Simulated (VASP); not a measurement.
```
TaC
1.0
    3.16682     0.00000     0.00000
    0.00000     4.47856     0.00000
    0.00000     0.00000    24.56286
Ta C
6 6
Direct
  0.00000   0.00000   0.33884
  0.50000   0.50000   0.40331
  0.00000   0.00000   0.46777
  0.50000   0.50000   0.53223
  0.00000   0.00000   0.59669
  0.50000   0.50000   0.66116
  0.50000   0.00000   0.40331
  0.00000   0.50000   0.33884
  0.50000   0.00000   0.53223
  0.00000   0.50000   0.46777
  0.50000   0.00000   0.66116
  0.00000   0.50000   0.59669
```

Calculation: PBE GGA, VASP's PBE PAW potentials (set 64) (plane waves; VASP). Numerical set-up: PREC = Normal, EDIFF = 1E-5, 450 eV cut-off, 9×6×1 Γ-centred mesh, first-order Methfessel-Paxton smearing of 0.10 eV, potentials Ta_pv C.

At this cut-off the stress carries a Pulay error, which pulls relaxed volumes low.

Problem. The ions are relaxed. Which structure does the run end with?

Solution. 
```
TaC
1.0
    3.16682     0.00000     0.00000
    0.00000     4.47856     0.00000
    0.00000     0.00000    24.56286
Ta C
6 6
Direct
  0.00000   0.00000   0.34597
  0.50000   0.50000   0.39886
  0.00000   0.00000   0.46657
  0.50000   0.50000   0.53343
  0.00000   0.00000   0.60114
  0.50000   0.50000   0.65403
  0.50000   0.00000   0.40256
  0.00000   0.50000   0.33774
  0.50000   0.00000   0.53209
  0.00000   0.50000   0.46791
  0.50000   0.00000   0.66226
  0.00000   0.50000   0.59744
```

Problem. How much energy does the relaxation gain?

Solution. The energy (σ→0) changes by -69.9 meV/atom, in 8 ionic steps.

```tsv
step	E(σ→0) (eV)	max force (eV/Å)	pressure (GPa)	volume (Å³)
1	-126.7796	3.104	-4.11	348.37
2	-127.5559	0.742	-1.83	348.37
3	-127.5559	0.758	-1.82	348.37
4	-127.6087	0.228	-1.68	348.37
5	-127.6115	0.290	-1.63	348.37
6	-127.6180	0.071	-1.64	348.37
7	-127.6183	0.074	-1.65	348.37
8	-127.6188	0.022	-1.62	348.37
```

The cell is a thin slab with vacuum, built from TaC (rock salt): (110) face.
